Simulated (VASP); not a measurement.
# A VASP study of Hf2Sc (SCAN): structure first, properties next, part 2 of 4

What structure does Hf2Sc take at this level, and what are its properties? The cell is invented: it takes the structure of COD entry 4344350, LuSi2 (space group 191 there), with all of its atoms replaced by other elements, volume scaled by an estimate. It may not be a known or stable phase. Left out of this account: 1 further run (phonons: its modes failed a check).

VASP 6.6.1; SCAN; plane waves and PAW (Hf_pv, Sc_sv); invented cell.

Still holding for the runs below: This run has no spin polarisation. Its electron count is odd, so without a moment it is a metal by construction.

So far. Step 2 (Full relaxation (SCAN)): It ends with forces that vanish by symmetry and a pressure of -0.03 GPa.

### 3. Second relaxation

A relaxation keeps the plane waves of the cell it began with, so it is repeated from the new cell, on a basis made for it. The mesh changes with the cell too.

INCAR

```
SYSTEM = Hf2Sc
PREC = Accurate
ENCUT = 400
EDIFF = 1E-06
NELM = 100
ISMEAR = 1
SIGMA = 0.2
LREAL = .FALSE.
ALGO = Normal
METAGGA = SCAN
LASPH = .TRUE.
NBANDS = 21
LORBIT = 11
LWAVE = .FALSE.
LCHARG = .FALSE.
IBRION = 2
NSW = 60
ISIF = 3
EDIFFG = -0.01
```

POSCAR

```
Hf2Sc
1.0
    4.8547327037      0.0000000000      0.0000000000
   -2.4273663519      4.2043214886      0.0000000000
    0.0000000000      0.0000000000      3.1267874198
Hf Sc
2 1
Direct
    0.3333333300      0.6666666700      0.5000000000
    0.6666666700      0.3333333300      0.5000000000
    0.0000000000      0.0000000000      0.0000000000
```

KPOINTS

```
Automatic mesh
0
Gamma
6 6 9
0 0 0
```

The projector-augmented-wave data sets are Hf_pv and Sc_sv (PBE family, release 64).

Command:

```sh
> mpirun -np 1 vasp_std
```

The log of the run:

```text
[banner, memory and clock lines left out]
running    1 mpi-ranks, on    1 nodes
 distrk:  each k-point on    1 cores,    1 groups
 distr:  one band on    1 cores,    1 groups

 POSCAR found type information on POSCAR HfSc
 POSCAR found :  2 types and       3 ions
 [... a notice as in an earlier step ...]

 LDA part: xc-table for (None), standard interpolation
 POSCAR, INCAR and KPOINTS ok, starting setup
 FFT: planning ... GRIDC
 FFT: planning ... GRID_SOFT
 FFT: planning ... GRID
 WAVECAR not read
 entering main loop
       N       E                     dE             d eps       ncg     rms          rms(c)
DAV:   1     0.880298321366E+02    0.88030E+02   -0.13627E+04  1510   0.123E+03
DAV:   2    -0.132677293869E+03   -0.22071E+03   -0.21500E+03  1475   0.444E+02
DAV:   3    -0.148518001081E+03   -0.15841E+02   -0.14319E+02  2428   0.875E+01
DAV:   4    -0.149204156544E+03   -0.68616E+00   -0.64785E+00  2137   0.145E+01
DAV:   5    -0.149225534515E+03   -0.21378E-01   -0.21102E-01  2015   0.236E+00    0.602E+01
DAV:   6    -0.139831423217E+03    0.93941E+01   -0.57596E+00  2156   0.254E+01    0.320E+01
DAV:   7    -0.139670189040E+03    0.16123E+00   -0.28541E+00  2436   0.128E+01    0.940E+00
DAV:   8    -0.139434172441E+03    0.23602E+00   -0.92003E-01  2308   0.797E+00    0.311E+00
DAV:   9    -0.139438120801E+03   -0.39484E-02   -0.65191E-02  2197   0.261E+00    0.133E+00
DAV:  10    -0.139436710342E+03    0.14105E-02   -0.87769E-03  2208   0.707E-01    0.176E-01
DAV:  11    -0.139436986722E+03   -0.27638E-03   -0.85415E-04  1825   0.262E-01    0.124E-01
DAV:  12    -0.139437007082E+03   -0.20361E-04   -0.98425E-05  2003   0.760E-02    0.309E-02
DAV:  13    -0.139437063604E+03   -0.56522E-04   -0.33921E-05  2114   0.508E-02    0.141E-02
DAV:  14    -0.139437052081E+03    0.11523E-04   -0.34818E-06  1620   0.180E-02    0.392E-03
DAV:  15    -0.139437051515E+03    0.56642E-06   -0.27450E-07  1105   0.644E-03
   1 F= -.13943705E+03 E0= -.13943652E+03  d E =-.139437E+03
 curvature:   0.00 expect dE= 0.000E+00 dE for cont linesearch  0.000E+00
 trial: gam= 0.00000 g(F)=  0.614E-43 g(S)=  0.343E-01 ort = 0.000E+00 (trialstep = 0.100E+01)
 search vector abs. value=  0.343E-01
 bond charge predicted
       N       E                     dE             d eps       ncg     rms          rms(c)
DAV:   1    -0.139651169223E+03   -0.21412E+00   -0.75680E+00  1920   0.328E+01    0.481E+00
DAV:   2    -0.139498470630E+03    0.15270E+00   -0.56346E-01  2203   0.866E+00    0.148E+00
DAV:   3    -0.139459976301E+03    0.38494E-01   -0.10152E-01  2309   0.208E+00    0.108E+00
DAV:   4    -0.139449623282E+03    0.10353E-01   -0.30176E-02  2546   0.182E+00    0.593E-01
DAV:   5    -0.139448141719E+03    0.14816E-02   -0.39922E-03  2105   0.473E-01    0.349E-01
DAV:   6    -0.139447488172E+03    0.65355E-03   -0.80330E-04  2136   0.247E-01    0.635E-02
DAV:   7    -0.139447466486E+03    0.21686E-04   -0.80637E-05  2192   0.593E-02    0.430E-02
DAV:   8    -0.139447460188E+03    0.62982E-05   -0.56371E-06  1558   0.222E-02    0.114E-02
DAV:   9    -0.139447474869E+03   -0.14682E-04   -0.82684E-07  1080   0.115E-02    0.636E-03
DAV:  10    -0.139447470797E+03    0.40727E-05   -0.31259E-07  1020   0.819E-03    0.716E-04
DAV:  11    -0.139447471579E+03   -0.78208E-06   -0.12428E-07   900   0.577E-03
   2 F= -.13944747E+03 E0= -.13944657E+03  d E =-.104201E-01
[...]
3 F= -.13944961E+03 E0= -.13944889E+03  d E =-.125616E-01
[...]
4 F= -.13944958E+03 E0= -.13944888E+03  d E =-.125276E-01
[...]
5 F= -.13944985E+03 E0= -.13944917E+03  d E =-.267543E-03
[...]
6 F= -.13944995E+03 E0= -.13944926E+03  d E =-.370089E-03
 curvature:   0.18 expect dE= 0.222E-04 dE for cont linesearch  0.210E-04
 ZBRENT: interpolating
 opt :   0.7552  next Energy=  -139.449879 (dE=-0.300E-03)
 bond charge predicted
       N       E                     dE             d eps       ncg     rms          rms(c)
DAV:   1    -0.139450270551E+03   -0.32073E-03   -0.15225E-02  1715   0.146E+00    0.191E-01
DAV:   2    -0.139449994592E+03    0.27596E-03   -0.78838E-04  2277   0.365E-01    0.554E-02
DAV:   3    -0.139449913945E+03    0.80646E-04   -0.98843E-05  2017   0.778E-02    0.338E-02
DAV:   4    -0.139449909806E+03    0.41387E-05   -0.32869E-05  2407   0.623E-02    0.251E-02
DAV:   5    -0.139449918580E+03   -0.87735E-05   -0.42702E-06  1858   0.182E-02    0.137E-02
DAV:   6    -0.139449934817E+03   -0.16237E-04   -0.79767E-07   896   0.882E-03    0.173E-03
DAV:   7    -0.139449932127E+03    0.26902E-05   -0.16223E-07   820   0.627E-03    0.995E-04
DAV:   8    -0.139449931962E+03    0.16491E-06   -0.60625E-08   780   0.324E-03
   7 F= -.13944993E+03 E0= -.13944925E+03  d E =-.352893E-03
 curvature:  -0.27 expect dE=-0.906E-07 dE for cont linesearch -0.458E-09
 trial: gam=-0.00388 g(F)=  0.125E-43 g(S)=  0.338E-06 ort = 0.165E-05 (trialstep = 0.897E+00)
 search vector abs. value=  0.349E-06
 reached required accuracy - stopping structural energy minimisation
```

Elapsed: 7.5 min, on 1 MPI rank of Intel Xeon Platinum 8375C at 2.90GHz (Ice Lake), shared host; peak memory 0.18 GiB.

OUTCAR, selected parts (step 3):

```text
  LATTYP: Found a hexagonal cell.
 ALAT       =     4.8547327037
 C/A-ratio  =     0.6440699438

The static configuration has the point symmetry D_6h.

 Found     35 irreducible k-points:

   k-points           NKPTS =     35   k-points in BZ     NKDIM =     35   number of bands    NBANDS=     21

   dimension x,y,z NGX =    32 NGY =   32 NGZ =   20
   dimension x,y,z NGXF=    64 NGYF=   64 NGZF=   40

   ENCUT  =  400.0 eV  29.40 Ry    5.42 a.u.   7.92  7.92  5.10*2*pi/ulx,y,z

   NELECT =      31.0000    total number of electrons

 E-fermi :   4.4158

 k-point     1 :       0.0000    0.0000    0.0000
  band No.  band energies     occupation
    ...
     11      -2.4454      2.00000
     12       2.6514      2.00000
     13       3.9698      2.00709
     14       3.9699      2.00711
     15       4.1164      2.05557
     16       4.5792      0.01164
     17       4.5793      0.01142
     18       6.4305     -0.00000
     19       7.0367     -0.00000
     20       7.0369     -0.00000
    ...

 k-point     2 :       0.1667   -0.0000    0.0000
  band No.  band energies     occupation
    ...
     11      -2.0991      2.00000
     12       2.6407      2.00000
     13       3.0547      2.00000
     14       3.5308      2.00000
     15       3.9136      2.00220
     16       4.9251     -0.00188
     17       5.2304     -0.00000
     18       6.4910     -0.00000
     19       6.6958     -0.00000
     20       6.8852     -0.00000
    ...

  Total       -0.0031854     -0.0031854     -0.0008522      0.0000000     -0.0000000      0.0000000
  in kB       -0.0786046     -0.0786046     -0.0210298      0.0000000     -0.0000000      0.0000000
  external PRESSURE =      -0.0594130 kB  Pullay stress =       0.0000000 kB

  energy-cutoff  :      400.00
  volume of cell :       64.93
      direct lattice vectors                 reciprocal lattice vectors
     4.909527537 -0.000000000 -0.000000000     0.203685587  0.117597939 -0.000000000
    -2.454763768  4.251775194  0.000000000     0.000000000  0.235195878 -0.000000000
     0.000000000  0.000000000  3.110431367     0.000000000 -0.000000000  0.321498815

 POSITION                                       TOTAL-FORCE (eV/Angst)
 -----------------------------------------------------------------------------------
     -0.00000      2.83452      1.55522         0.000000      0.000000     -0.000000
      2.45476      1.41726      1.55522        -0.000000     -0.000000      0.000000
      0.00000      0.00000      0.00000        -0.000000      0.000000      0.000000
 -----------------------------------------------------------------------------------
    total drift:                               -0.000000      0.000000     -0.000000

  FREE ENERGIE OF THE ION-ELECTRON SYSTEM (eV)
  ---------------------------------------------------
  free  energy   TOTEN  =      -139.4499319622 eV

  energy  without entropy=     -139.4478795028  energy(sigma->0) =     -139.44924781

 total charge
# of ion       s       p       d       tot
------------------------------------------
    1        0.359   6.330   1.716   8.405
    2        0.359   6.330   1.716   8.405
    3        2.257   6.169   0.978   9.405
--------------------------------------------------
tot          2.976  18.829   4.410  26.214

[... 2 parts as in an earlier step ...]

[... 7 further parts left out ...]
```

The k-mesh is coarse for a metal.

The steps of the relaxation:

| step | energy less that of the first step (eV) | largest force (eV/Å) | pressure (GPa) | volume (Å³) |
| --- | --- | --- | --- | --- |
| 1 | 0.0000 | 0.0000 | 1.61 | 63.82 |
| 2 | -0.0104 | 0.0000 | -1.14 | 65.80 |
| 3 | -0.0126 | 0.0000 | -0.42 | 65.23 |
| 4 | -0.0125 | 0.0000 | -0.28 | 65.13 |
| 5 | -0.0128 | 0.0000 | 0.06 | 64.88 |
| 6 | -0.0129 | 0.0000 | -0.08 | 64.99 |
| 7 | -0.0129 | 0.0000 | -0.01 | 64.93 |

| conventional cell, symmetrised | before | after | change |
| --- | --- | --- | --- |
| a (Å) | 4.855 | 4.910 | +1.1 % |
| b (Å) | 4.855 | 4.910 | +1.1 % |
| c (Å) | 3.127 | 3.110 | -0.5 % |
| volume (Å³/atom) | 21.27 | 21.64 | +1.7 % |

The relaxed structure:

```xyz
3
Lattice="4.9095 0.0000 0.0000 -2.4548 4.2518 0.0000 0.0000 0.0000 3.1104" Properties=species:S:1:pos:R:3 pbc="T T T"
Hf    0.0000    2.8345    1.5552
Hf    2.4548    1.4173    1.5552
Sc    0.0000    0.0000    0.0000
```

This step gave:

```
irreducible k-points            : 35
free energy (TOTEN)             : -139.4499 eV
energy at zero smearing         : -139.4492 eV
Fermi energy                    : 4.416 eV
pressure                        : -0.005941 GPa
SCF cycles over all ionic steps : 69
```

It ends with forces that vanish by symmetry and a pressure of -0.01 GPa.

### 4. Single point with fields (SCAN)

The relaxed cell gets a fresh self-consistent run, on a basis set for its own volume, to fix the density and to check the remaining stress.

INCAR, as its differences from that of step 3:

```diff
@@ -14,6 +14,5 @@
 LWAVE = .FALSE.
-LCHARG = .FALSE.
-IBRION = 2
-NSW = 60
-ISIF = 3
-EDIFFG = -0.01
+LCHARG = .TRUE.
+ISIF = 2
+LELF = .TRUE.
+LVHAR = .TRUE.
```

POSCAR

```
Hf2Sc
1.0
    4.9095275368      0.0000000000      0.0000000000
   -2.4547637685      4.2517751938      0.0000000000
    0.0000000000      0.0000000000      3.1104313673
Hf Sc
2 1
Direct
    0.3333333300      0.6666666700      0.5000000000
    0.6666666700      0.3333333300      0.5000000000
    0.0000000000      0.0000000000      0.0000000000
```

KPOINTS is that of step 3.

Command:

```sh
> mpirun -np 1 vasp_std
```

The log of the run:

```text
[... set-up lines as in an earlier step ...]
 entering main loop
       N       E                     dE             d eps       ncg     rms          rms(c)
DAV:   1     0.942287815925E+02    0.94229E+02   -0.13602E+04  1478   0.123E+03
DAV:   2    -0.132333012228E+03   -0.22656E+03   -0.22160E+03  1470   0.444E+02
DAV:   3    -0.148392712775E+03   -0.16060E+02   -0.14750E+02  2335   0.888E+01
DAV:   4    -0.149230521914E+03   -0.83781E+00   -0.78537E+00  2221   0.174E+01
DAV:   5    -0.149256276672E+03   -0.25755E-01   -0.25248E-01  2016   0.238E+00    0.599E+01
DAV:   6    -0.139856898853E+03    0.93994E+01   -0.58118E+00  2162   0.253E+01    0.316E+01
DAV:   7    -0.139698003004E+03    0.15890E+00   -0.30125E+00  2420   0.128E+01    0.947E+00
DAV:   8    -0.139446832192E+03    0.25117E+00   -0.98173E-01  2284   0.798E+00    0.313E+00
DAV:   9    -0.139451954603E+03   -0.51224E-02   -0.67260E-02  2195   0.259E+00    0.125E+00
DAV:  10    -0.139450538004E+03    0.14166E-02   -0.92543E-03  2179   0.679E-01    0.161E-01
DAV:  11    -0.139450842698E+03   -0.30469E-03   -0.92775E-04  1822   0.265E-01    0.109E-01
DAV:  12    -0.139450875103E+03   -0.32405E-04   -0.10756E-04  1967   0.774E-02    0.324E-02
DAV:  13    -0.139450933176E+03   -0.58074E-04   -0.40828E-05  2155   0.550E-02    0.132E-02
DAV:  14    -0.139450926712E+03    0.64639E-05   -0.34831E-06  1675   0.180E-02    0.333E-03
DAV:  15    -0.139450925886E+03    0.82675E-06   -0.33027E-07  1095   0.729E-03
   1 F= -.13945093E+03 E0= -.13945024E+03  d E =-.205363E-02
```

Run time: 2.5 min. Hardware: 1 MPI rank; peak memory 0.18 GiB.

OUTCAR, selected parts (step 4):

```text
  LATTYP: Found a hexagonal cell.
 ALAT       =     4.9095275368
 C/A-ratio  =     0.6335500400

The static configuration has the point symmetry D_6h.

 Found     35 irreducible k-points:

   ENCUT  =  400.0 eV  29.40 Ry    5.42 a.u.   8.01  8.01  5.07*2*pi/ulx,y,z

   NELECT =      31.0000    total number of electrons

 E-fermi :   4.4159

 k-point     1 :       0.0000    0.0000    0.0000
  band No.  band energies     occupation
    ...
     11      -2.4455      2.00000
     12       2.6515      2.00000
     13       3.9698      2.00709
     14       3.9699      2.00710
     15       4.1166      2.05563
     16       4.5791      0.01190
     17       4.5792      0.01169
     18       6.4304     -0.00000
     19       7.0368     -0.00000
     20       7.0370     -0.00000
    ...

 k-point     2 :       0.1667    0.0000    0.0000
  band No.  band energies     occupation
    ...
     11      -2.0992      2.00000
     12       2.6408      2.00000
     13       3.0547      2.00000
     14       3.5309      2.00000
     15       3.9135      2.00220
     16       4.9250     -0.00188
     17       5.2305     -0.00000
     18       6.4909     -0.00000
     19       6.6958     -0.00000
     20       6.8851     -0.00000
    ...

  Total       -0.0017448     -0.0017448     -0.0033176      0.0000000      0.0000000     -0.0000000
  in kB       -0.0430546     -0.0430546     -0.0818669      0.0000000      0.0000000     -0.0000000
  external PRESSURE =      -0.0559920 kB  Pullay stress =       0.0000000 kB

  energy-cutoff  :      400.00
  volume of cell :       64.93
      direct lattice vectors                 reciprocal lattice vectors
     4.909527537  0.000000000  0.000000000     0.203685587  0.117597939  0.000000000
    -2.454763768  4.251775194  0.000000000     0.000000000  0.235195878  0.000000000
     0.000000000  0.000000000  3.110431367     0.000000000  0.000000000  0.321498815

 POSITION                                       TOTAL-FORCE (eV/Angst)
 -----------------------------------------------------------------------------------
     -0.00000      2.83452      1.55522         0.000000      0.000000      0.000000
      2.45476      1.41726      1.55522        -0.000000     -0.000000      0.000000
      0.00000      0.00000      0.00000        -0.000000      0.000000      0.000000
 -----------------------------------------------------------------------------------
    total drift:                               -0.000000      0.000000     -0.000000

  FREE ENERGIE OF THE ION-ELECTRON SYSTEM (eV)
  ---------------------------------------------------
  free  energy   TOTEN  =      -139.4509258856 eV

  energy  without entropy=     -139.4488722532  energy(sigma->0) =     -139.45024134

 total charge
# of ion       s       p       d       tot
------------------------------------------
    1        0.359   6.330   1.716   8.405
    2        0.359   6.330   1.716   8.405
    3        2.257   6.169   0.978   9.405
--------------------------------------------------
tot          2.976  18.829   4.409  26.214

[... 4 parts as in an earlier step ...]

[... 6 further parts left out ...]
```

Numbers from this step:

```
SCF cycles              : 15
free energy (TOTEN)     : -139.4509 eV
energy at zero smearing : -139.4502 eV
pressure                : -0.005599 GPa
```

Valence electrons inside each PAW sphere by angular momentum. Sphere charges, by row:

| atom | s (e) | p (e) | d (e) | tot (e) |
| --- | --- | --- | --- | --- |
| Hf1 | 0.359 | 6.33 | 1.716 | 8.405 |
| Hf2 | 0.359 | 6.33 | 1.716 | 8.405 |
| Sc3 | 2.257 | 6.169 | 0.978 | 9.405 |

Electrostatic potential energy in the ab plane at fractional z = 0.500, with atoms of Hf within 0.2 Å of it. With pseudopotentials it is smooth inside the atoms' cores, unlike the true potential.

Ten even steps from '0' (-24 eV) to '9' (2 eV), each cell a mean:
```
99998766799999
99985434689999
99752123689999
98520013699999
86310024788788
75311246765557
75434566432246
87667774200246
99999853000258
99999742002479
99999753235799
99999865568999
89999877789999
```
Columns run along a (4.9 Å; values clipped at the 3rd and 97th percentile), rows up along b (4.9 Å). Atoms in or near the plane, at fractional coordinates: Hf at (0.33, 0.67), Hf at (0.67, 0.33).

Valence density in the ab plane at fractional z = 0.500, with atoms of Hf within 0.2 Å of it. It is the smooth field of the valence electrons, not physical close to the nuclei.

Values in e/Å³, 13 rows by 14 columns, each cell a mean:
```
0.1 0.1 0.2 0.2 0.2 0.3 0.3 0.3 0.3 0.2 0.2 0.2 0.1 0.1
0.1 0.2 0.2 0.3 0.5 0.9 1.0 0.7 0.4 0.2 0.2 0.2 0.1 0.1
0.2 0.2 0.3 0.7 1.8 2.6 2.3 1.2 0.4 0.2 0.2 0.2 0.2 0.2
0.2 0.3 0.7 1.9 3.2 3.4 2.7 1.2 0.4 0.2 0.2 0.2 0.2 0.2
0.2 0.4 1.3 2.8 3.5 3.2 2.0 0.7 0.3 0.2 0.3 0.3 0.3 0.2
0.2 0.5 1.4 2.5 2.7 1.9 0.8 0.3 0.3 0.4 0.7 0.7 0.5 0.3
0.2 0.4 0.8 1.2 1.1 0.6 0.3 0.3 0.7 1.5 2.0 1.7 0.8 0.3
0.2 0.3 0.4 0.4 0.3 0.2 0.3 0.8 2.0 3.1 3.2 2.3 0.9 0.3
0.2 0.2 0.2 0.2 0.2 0.2 0.5 1.6 3.0 3.5 3.1 1.8 0.6 0.2
0.2 0.2 0.2 0.2 0.2 0.3 0.7 1.9 3.0 3.0 2.0 0.8 0.3 0.2
0.2 0.1 0.2 0.2 0.2 0.3 0.6 1.3 1.8 1.4 0.7 0.3 0.2 0.2
0.1 0.1 0.1 0.2 0.2 0.2 0.4 0.5 0.5 0.4 0.2 0.2 0.2 0.1
0.1 0.1 0.1 0.2 0.2 0.2 0.2 0.2 0.2 0.2 0.2 0.2 0.1 0.1
```
Columns run along a (4.9 Å), rows up along b (4.9 Å). Atoms in or near the plane, at fractional coordinates: Hf at (0.33, 0.67), Hf at (0.67, 0.33).

ELF in the ab plane at fractional z = 0.500, with atoms of Hf within 0.2 Å of it. It is the smooth field of the valence electrons, not physical close to the nuclei.

Values, 13 rows by 14 columns, each cell a mean:
```
0.22 0.42 0.60 0.60 0.42 0.25 0.20 0.20 0.27 0.48 0.63 0.57 0.36 0.19
0.48 0.59 0.54 0.37 0.34 0.45 0.48 0.41 0.30 0.42 0.60 0.57 0.44 0.39
0.65 0.55 0.36 0.39 0.44 0.35 0.42 0.47 0.33 0.43 0.63 0.65 0.59 0.60
0.57 0.36 0.38 0.41 0.11 0.04 0.28 0.45 0.31 0.47 0.60 0.58 0.57 0.60
0.36 0.29 0.48 0.28 0.02 0.13 0.44 0.36 0.28 0.40 0.38 0.35 0.35 0.40
0.19 0.29 0.51 0.37 0.27 0.45 0.38 0.20 0.22 0.31 0.38 0.39 0.32 0.23
0.17 0.27 0.44 0.46 0.44 0.33 0.19 0.19 0.36 0.46 0.41 0.49 0.43 0.19
0.30 0.29 0.31 0.32 0.32 0.30 0.23 0.37 0.45 0.17 0.13 0.43 0.44 0.22
0.52 0.50 0.46 0.49 0.51 0.37 0.33 0.46 0.18 0.01 0.13 0.44 0.36 0.36
0.66 0.62 0.62 0.66 0.59 0.34 0.39 0.44 0.21 0.19 0.39 0.40 0.35 0.56
0.54 0.50 0.56 0.63 0.55 0.32 0.38 0.50 0.50 0.48 0.38 0.35 0.53 0.62
0.28 0.30 0.46 0.60 0.56 0.34 0.27 0.31 0.32 0.29 0.38 0.56 0.58 0.44
0.13 0.26 0.49 0.65 0.59 0.38 0.21 0.16 0.23 0.43 0.61 0.64 0.45 0.22
```
Columns run along a (4.9 Å), rows up along b (4.9 Å). Atoms in or near the plane, at fractional coordinates: Hf at (0.33, 0.67), Hf at (0.67, 0.33).

In this run the pressure is -0.01 GPa, small enough to go on.

[end of part 2 of 4]

[Lines on the potential files, build, host, timing and source positions are cut from VASP's logs without a mark.]

[Logs are printed without paths, hosts, clocks, repeated set-up lines and the standing remarks that a program may print on its own settings, such as how far it seeks lower states.]

[Hosts, paths, dates, database ids (printed as entryN), source tags and the programs' standing remarks are cut or masked in the printed files.]

[A measured line is paired with the nearest computed mode of its activity, which favours agreement.]

[In band tables of VASP the shares of atoms and orbitals are scaled to a sum of 1 inside the atoms' spheres.]
